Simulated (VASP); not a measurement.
Data:

```
Cs
1.0
   -2.14875     2.14875     2.14875
    2.14875    -2.14875     2.14875
    2.14875     2.14875    -2.14875
Cs
1
Cartesian
 -2.14875   2.14875   2.14875
```

Computed with LDA (Ceperley-Alder, Perdew-Zunger), VASP's LDA PAW potentials (set 64) (plane waves; VASP 6.6.1). Run with 500 eV cut-off, 12×12×12 Γ-centred mesh, first-order Methfessel-Paxton smearing of 0.10 eV, potentials Cs_sv.

Energy and stress use the plane-wave basis of the starting cell.

Problem. The ions, cell shape and volume at an external pressure of 10.0 GPa are relaxed. Which structure does the run end with?

Solution. 
```
Cs
1.0
   -2.00330     2.00330     2.00330
    2.00330    -2.00330     2.00330
    2.00330     2.00330    -2.00330
Cs
1
Cartesian
  0.00000   0.00000   0.00000
```
Space group Im-3m (229), at a tolerance of 0.03 Å.

Problem. How do energy and volume change from the first to the last step?

Solution. The energy (σ→0) changes by +330.1 meV/atom and the volume by -19.0 %, in 3 ionic steps.

The crystal is Cs in the bcc structure, which is hypothetical at this pressure: real caesium leaves bcc for other phases at much lower pressure. This run relaxes it under an external pressure of 10 GPa. Symmetry was kept, so distortions that lower it aren't found.
